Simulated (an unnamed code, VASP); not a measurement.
# AgH3Pb: VASP beside the unnamed code, part 2 of 2

One calculation is typed for both programs; each brings its own data sets. How far apart do they land? The cell is generated by rule, not measured, and may not be a known phase. The cell is taken from a series of runs on this material, whose earlier steps may have relaxed, scaled, displaced or heated it; both programs get it as it stands.

VASP 6.6.1 and the unnamed code.

So far: Starting point; VASP: relaxation of cell and atoms, PBEsol.

The structure was built from a prototype and need not be the compound's stable phase.

## Step 3: unnamed code: relaxation of cell and atoms, PBEsol

Level of this step: the unnamed code beside VASP: Kohn-Sham DFT, plane waves, PBEsol (unnamed code).

The unnamed code runs on its PAW soft_1 files.

The same cell, functional, mesh and smearing now go to the unnamed code, which takes its cutoff from its data sets.

input.yaml reads:

```yaml
crystal:
  lattice:
    - [-2.9078332359, 2.9078332359, 3.9122429555]
    - [2.9078332359, -2.9078332359, 3.9122429555]
    - [2.9078332359, 2.9078332359, -3.9122429555]
  atoms:
    - { symbol: Ag, position: [0.75, 0.25, 0.5] }
    - { symbol: Ag, position: [0.25, 0.75, 0.5] }
    - { symbol: Pb, position: [0.5, 0.5, 0.0] }
    - { symbol: Pb, position: [0.0, 0.0, 0.0] }
    - { symbol: H, position: [0.6341055517, 0.8658944483, 0.5] }
    - { symbol: H, position: [0.3658944483, 0.1341055517, 0.5] }
    - { symbol: H, position: [0.75, 0.75, 0.0] }
    - { symbol: H, position: [0.25, 0.25, 0.0] }
    - { symbol: H, position: [0.1341055517, 0.6341055517, 0.7682111034] }
    - { symbol: H, position: [0.8658944483, 0.3658944483, 0.2317888966] }
kpoints:
  mp_grid: { grid: [10, 10, 10] }
hamiltonian:
  xc: pbesol
  pseudopotentials: { kind: paw, paw: { folder: soft_1 }, xc_functional: pbe }
scf:
  occupations: { method: methfessel_paxton, width: 0.2 }
output:
  forces: true
  stress: true
  eigenvalues: true
relax:
  adjacent_minimum: "off"
  f_tol: 0.001
  max_steps: 60
  cell: { stress_tol: 0.01 }
```

Started as:

```sh
$ dft run input.yaml --threads 4 --pin off --max-ram 16384MiB --backend cpu --events-out ev --progress --plain --runs-dir out
```

Numbers of over 12 decimals in the logs are rounded to 6 here.

The program printed:

```text
Engine: dft, aarch64-unknown-linux-gnu
Pseudopotentials: kind: paw
Pseudopotential: Ag, paw, valence charge 19, recommended cutoff 420 eV (normal), soft_1/Ag.paw
Pseudopotential: Pb, paw, valence charge 14, recommended cutoff 420 eV (normal), soft_1/Pb.paw
Pseudopotential: H, paw, valence charge 1, recommended cutoff 420 eV (normal), soft_1/H.paw
Functional definition: PBEsol
  exchange = pbesol_x
  correlation = pbesol_c
Crystal: 10 atoms, lattice volume = 132.320 Å³
Basis set: ecut = 420 eV, 2621 PW (Γ), exchange–correlation on 80×80×80 points (8 copies of the dense FFT grid, shifted against one another)
Bands: 46, of which v1, the nominal top of the filled ones, is band 36 counted from 1 (35 counted from 0)
Symmetry: 16 space group operations
Space group: I4/mcm (ITA 140), of the structure as read, at distance tolerance 5.1e-5 Å
k-points: 102 of 1000
Non-local potential: Ag, projectors of the file, l = 0: 3, l = 1: 2, l = 2: 2, l = 3: 1
Non-local potential: Pb, projectors of the file, l = 0: 2, l = 1: 2, l = 2: 2, l = 3: 1
Non-local potential: H, projectors of the file, l = 0: 2, l = 1: 1
PAW form: soft (Blöchl's): semilocal exchange-correlation on the pseudo side does not see the compensation charge
PAW frozen core: Ag, regenerated for the run's functional, and the local potential with it (the file was generated under x = pbe(κ = 0.804, μ = 0.219515), c = pbe(β = 0.066725))
PAW frozen core: Pb, regenerated for the run's functional, and the local potential with it (the file was generated under x = pbe(κ = 0.804, μ = 0.219515), c = pbe(β = 0.066725))
PAW one-centre angular grid: Ag, 590 points (default); XC on 64 Gauss nodes
PAW one-centre angular grid: Pb, 590 points (default); XC on 64 Gauss nodes
PAW one-centre angular grid: H, 110 points (default); XC on 64 Gauss nodes
Initial density: superposition of atomic densities (chi_scale 0.1, normalization cell, long waves kept (reshape's long-wave potential 0.00 eV rms))
Initial wavefunctions: pseudopotential atomic-orbital guess
Functional: x = pbesol(κ = 0.804, μ = 0.123457), c = pbesol(β = 0.046)
SCF iter   1: F=—  HF=-38647.993542 eV  |F-HF|=—  |Δ(HF+E_count)|=         —  Δρ=4.50e-2  dr2=3.57e0  ethr=3.10e-3  ⟨swp⟩=8.3  Hψ=20262  notcnv=0
preconditioner: auto → Kerker (q_TF=auto, 2.465 Å⁻¹)  [metal: Δε(μ)=0.022 eV  Ē_g=12.287 eV  σ=0.200 eV  W_gap=0.09  n_scr=26 (ndim 8)  ℏωp=24.2 eV  f_vac=0.000  D(μ)=1.94/eV (n_scr^D=14)]
SCF iter   2: F=—  HF=-38647.062558 eV  |F-HF|=—  |Δ(HF+E_count)|=   9.31e-1  S|Δr|=    0.00e0  Δρ=2.46e-2  dr2=1.20e0  ethr=3.10e-3  ⟨swp⟩=2.4  Hψ=6276  notcnv=0  defer=297
SCF iter   3: F=—  HF=-38646.634791 eV  |F-HF|=—  |Δ(HF+E_count)|=   4.28e-1  S|Δr|=    0.00e0  Δρ=5.15e-3  dr2=2.71e-2  ethr=1.67e-3  ⟨swp⟩=2.9  Hψ=8142  notcnv=0  defer=297
SCF iter   4: F=—  HF=-38646.634790 eV  |F-HF|=—  |Δ(HF+E_count)|=   2.42e-7  S|Δr|=    0.00e0  Δρ=1.16e-3  dr2=2.71e-3  ethr=3.77e-5  ⟨swp⟩=2.1  Hψ=7140  notcnv=0  defer=289
SCF iter   5: F=—  HF=-38646.634411 eV  |F-HF|=—  |Δ(HF+E_count)|=   3.79e-4  S|Δr|=    0.00e0  Δρ=3.02e-4  dr2=1.33e-4  ethr=3.76e-6  ⟨swp⟩=2.1  Hψ=6302  notcnv=0  defer=289
SCF iter   6: F=—  HF=-38646.634413 eV  |F-HF|=—  |Δ(HF+E_count)|=   2.11e-6  S|Δr|=    0.00e0  Δρ=2.17e-4  dr2=4.51e-5  ethr=1.85e-7  ⟨swp⟩=2.6  Hψ=8320  notcnv=0  defer=289
SCF iter   7: F=—  HF=-38646.634404 eV  |F-HF|=—  |Δ(HF+E_count)|=   9.35e-6  S|Δr|=    0.00e0  Δρ=3.18e-5  dr2=1.64e-6  ethr=6.26e-8  ⟨swp⟩=2.1  Hψ=7948  notcnv=0  defer=289
SCF iter   8: F=—  HF=-38646.634404 eV  |F-HF|=—  |Δ(HF+E_count)|=   1.63e-7  S|Δr|=    0.00e0  Δρ=8.29e-6  dr2=1.12e-7  ethr=2.27e-9  ⟨swp⟩=2.1  Hψ=6175  notcnv=0  defer=289
SCF iter   9: F=-38646.634404 eV  HF=-38646.634404 eV  |F-HF|=7.79e-10  |Δ(HF+E_count)|=   5.08e-9  S|Δr|=    0.00e0  Δρ=1.77e-6  dr2=6.41e-9  ethr=1.39e-10  ⟨swp⟩=12.8  Hψ=22188  notcnv=0
SCF 1 converged in 9 iterations: F = -38646.634404 eV  dr2 = 6.41e-9
  greatest PAW one-centre occupation: 1.001 electrons in one spin orbital (limit 2), on the Ag atom at site 1 (counted from 0), in its partial waves of l = 0
relax step   1: F+E_penalty+E_count = -38646.63440374 eV  Δ(F+E_penalty+E_count) = +0.000e0 eV  max|allowed force component| = 1.615e-3 eV/Å  Δτ_max = 0.0000 Å  P = +0.162 GPa  Ω = 132.320 Å³  (9 SCF iters, dr2 threshold 1.00e-7 eV, accepted)
[...]
relax step   6: F+E_penalty+E_count = -38646.63598319 eV  Δ(F+E_penalty+E_count) = -2.628e-6 eV  max|allowed force component| = 1.077e-5 eV/Å  Δτ_max = 0.0000 Å  P = +0.000 GPa  Ω = 132.341 Å³  energy of the carried Pulay correction = +1.767e-6 eV  (5 SCF iters, dr2 threshold 2.62e-10 eV, accepted)
[...]
relax step   7: F+E_penalty+E_count = -38646.63598355 eV  Δ(F+E_penalty+E_count) = -3.558e-7 eV  max|allowed force component| = 8.492e-6 eV/Å  Δτ_max = 0.0000 Å  P = +0.000 GPa  Ω = 132.341 Å³  stress off target by 6.72e-4 GPa  SCF on the basis re-selected at this cell (its energy is not comparable with the rows above)  (5 SCF iters)
basis re-selected at this cell: Δ(F+E_penalty+E_count) = -3.558e-7 eV, ΔP = -0.000 GPa vs the last step (what re-selecting the basis moved, of the pressure what is left beyond the Pulay correction that the steps carried, after the strain that the cell walked since its last selection, with what the two solves' SCF thresholds leave and, on support functions, any second-order correction that the steps lacked; it is no m [...]
SCF converged after 5 iterations
Stability not checked: this state was not tested for a lower state beside it, because cold or Methfessel-Paxton smearing, or corrected tetrahedra, fill the levels in a way that the test cannot read (fill_not_monotonic; see scf.lower_state_search)
Free energy (F): -38646.635984 eV
Harris-Foulkes:  -38646.635984 eV  (|F-HF|=2.18e-11)
Internal energy: -38646.631816 eV  (E = F + TS)
E sigma→0 (E₀):  -38646.634942 eV
Entropy (-TS):   -0.004168 eV (-0.417 meV/atom)
Fermi energy:    9.377365 eV
--- Per-component energies (eV) ---
  E_band       = -860.006394
  E_kinetic    = 1598.473459
  E_local      = -8058.750715  (includes V_loc(G=0)·N_el)
  E_nonlocal   = 690.972859
  E_hartree    = 3600.604622
  E_xc         = -771.681962
  E_vxc        = -739.411591  (∫ρ·V_xc dr)
  E_paw        = -28269.601306  (= ΣΔE_a)
  E_vpaw       = -1552.495372  (= ΣTr[D̂ρ^β])
  E_aug_tail   = -0.004224  (compensation charges beyond the density's cutoff)
  E_ewald      = -7437.414369
  E_core_change = 0.769821  (= ΣΔE_core)
  E_smearing   = -0.004168  (= −TS)
  E_closure    = -0.000000  (closes the sum)
  Σ components = -38646.635984   (vs F -38646.635984, Δ=0.00e0)
--- Forces (eV/Å), atoms counted from 1 ---
  atom   1  Ag     0.00000000     0.00000000     0.00000000
  atom   2  Ag     0.00000000     0.00000000     0.00000000
  atom   3  Pb     0.00000000     0.00000000     0.00000000
  atom   4  Pb     0.00000000    -0.00000000     0.00000000
  atom   5  H     -0.00000849     0.00000849    -0.00000000
  atom   6  H      0.00000849    -0.00000849    -0.00000000
  atom   7  H      0.00000000    -0.00000000     0.00000000
  atom   8  H     -0.00000000     0.00000000     0.00000000
  atom   9  H      0.00000849     0.00000849     0.00000000
  atom  10  H     -0.00000849    -0.00000849     0.00000000
  max |Σ_I F_I| component: 1.30e-18 eV/Å
--- Stress (GPa, compression-positive) ---
        0.000016       0.000000       0.000000
        0.000000       0.000016       0.000000
        0.000000      -0.000000       0.000672
  P = ⅓ Tr σ = 0.0002 GPa (0.002 kbar)
--- Band table (eV; the first three rows and the last of 102) ---
  k-point 0: bands = [... 32 lower, 7.0169, 7.0169, 7.5624, 9.5854, 9.5854, 9.8582, 10.1230, 10.2495, ... 6 higher]
  k-point 1: bands = [... 32 lower, 6.6665, 7.1191, 7.6681, 9.6236, 9.6687, 9.7222, 10.3207, 10.3649, ... 6 higher]
  k-point 2: bands = [... 32 lower, 6.0172, 7.4656, 8.0485, 9.0703, 9.8579, 10.1173, 10.6923, 11.1607, ... 6 higher]
  k-point 101: bands = [... 32 lower, 5.5244, 6.5066, 8.3256, 10.0629, 10.7913, 10.8438, 10.8438, 12.2125, ... 6 higher]
--- Relaxed structure (5 steps of the walk, 5 accepted, 2 SCFs on fresh bases) ---
  F+E_penalty+E_count = -38646.63598355 eV   max|allowed force component| = 8.492e-6 eV/Å   (the final SCF, on the basis selected at the relaxed cell)
  cell:  # Å, volume = 132.3408 Å³
    - [-2.897700, 2.897700, 3.940278]
    - [2.897700, -2.897700, 3.940278]
    - [2.897700, 2.897700, -3.940278]
  atoms:
    - { symbol: Ag, position: [0.75, 0.25, 0.5] }
    - { symbol: Ag, position: [0.25, 0.75, 0.5] }
    - { symbol: Pb, position: [0.5, 0.5, 0] }
    - { symbol: Pb, position: [0, 0, 0] }
    - { symbol: H, position: [0.634140, 0.865860, 0.5] }
    - { symbol: H, position: [0.365860, 0.134140, 0.5] }
    - { symbol: H, position: [0.75, 0.75, 0] }
    - { symbol: H, position: [0.25, 0.25, 0] }
    - { symbol: H, position: [0.134140, 0.634140, 0.768280] }
    - { symbol: H, position: [0.865860, 0.365860, 0.231720] }
```

The job ended after 66 s (4 threads of Arm Neoverse V1, shared host; peak memory 0.78 GiB).

Reading the cycles: dr2 is the Hartree energy of the density residual (eV), the measure of convergence; HF is the Harris–Foulkes estimate of the energy, which meets the free energy F at convergence.

## Step 4: Differences

Known differences besides the potentials themselves: the data sets hold 72 valence electrons in the unnamed code (on its PAW soft_1 files) and 56 in VASP; the cutoff is 420 eV in the unnamed code and 500 eV in VASP; the unnamed code makes its cores anew for this functional, VASP keeps those of its PBE data sets; the unnamed code adds a Pulay correction to the stress that steers its cell, VASP none. Total energies have different zeros and are not compared.

The two programs side by side:

```tsv
quantity	unnamed code	VASP	difference
volume (Å³)	132.34	131.97	+0.28 %
edge a after relaxation, in the typed setting (Å)	5.685	5.681	+0.08 %
```

## Step 5: What came out

```yaml
difference_in_volume_relaxation_of_cell_and_atoms_pbesol: 0.28 %
```

In words: The difference in volume is 0.28 % (relaxation of cell and atoms, PBEsol), within the 1.2 % picked in this series as the mark of a large difference, as far as the stopping tolerances let one tell. The data sets hold unlike numbers of valence electrons (72 in the unnamed code and 56 in VASP), so part of the differences may come from the potentials. Such differences can come from data sets, numerical settings and the points named under the comparisons, not from the functional's error against experiment.

[Lines on the potential files, build, host, timing and source positions are cut from VASP's logs without a mark.]

[Logs are printed without paths, hosts, clocks, repeated set-up lines and the standing remarks that a program may print on its own settings, such as how far it seeks lower states.]

[Hosts, paths, dates, database ids (printed as entryN), source tags and the programs' standing remarks are cut or masked in the printed files.]

[VASP runs that did not converge can be left out without a line of their own.]
